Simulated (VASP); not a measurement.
Input of a VASP 6.6.1 run:

The input INCAR:

```
SYSTEM = Ga2SbP
  ALGO = Fast
  EDIFF = 1E-6
  ENCUT = 520
  GGA = PE
  ISIF = 2
  ISMEAR = -1
  LASPH = .True.
  LCHARG = .False.
  LREAL = .False.
  LWAVE = .False.
  NBANDS = 26
  NELM = 100
  PREC = Accurate
  SIGMA = 0.02
```

File KPOINTS:

```
k-points
0
Gamma
  8 8 8
  0 0 0
```

File POSCAR:

```
Ga2SbP
1.0
    2.0502117293      1.1836902938      6.6642305113
   -2.0502117293      1.1836902938      6.6642305113
    0.0000000000     -2.3673805876      6.6642305113
P Sb Ga
1 1 2
Direct
    0.0000986830      0.0000986830      0.0000986830
    0.5002963673      0.5002963673      0.5002963673
    0.6321420717      0.6321420717      0.6321420717
    0.1174628781      0.1174628781      0.1174628781
```

Potentials or basis: VASP PAW PBE potentials, release 64 (P, Sb, Ga_d).

Run with:

```sh
$ cat potpaw_PBE.64/P/POTCAR potpaw_PBE.64/Sb/POTCAR potpaw_PBE.64/Ga_d/POTCAR > POTCAR
$ mpirun -np 1 vasp_std > vasp.out
```

**Question.** Predict the band gap on the k mesh.

**Answer.** None (metal or under the smearing width).

**Question.** What does it give for the pressure?

**Answer.** 2.7 GPa.

Forces in eV/Å, atoms in the order of the input:
```
P    0.000  0.000 -0.072
Sb   0.000  0.000  0.076
Ga   0.000  0.000  0.078
Ga   0.000  0.000 -0.081
```

Spin-orbit coupling is left out, which matters for the levels of Sb.

The PBE single point behind this (4 atoms in its input) took 9.1 min of wall time on one MPI rank of Intel Xeon Platinum 8259CL (Skylake/Cascade Lake). The host was shared, so the time is rough.
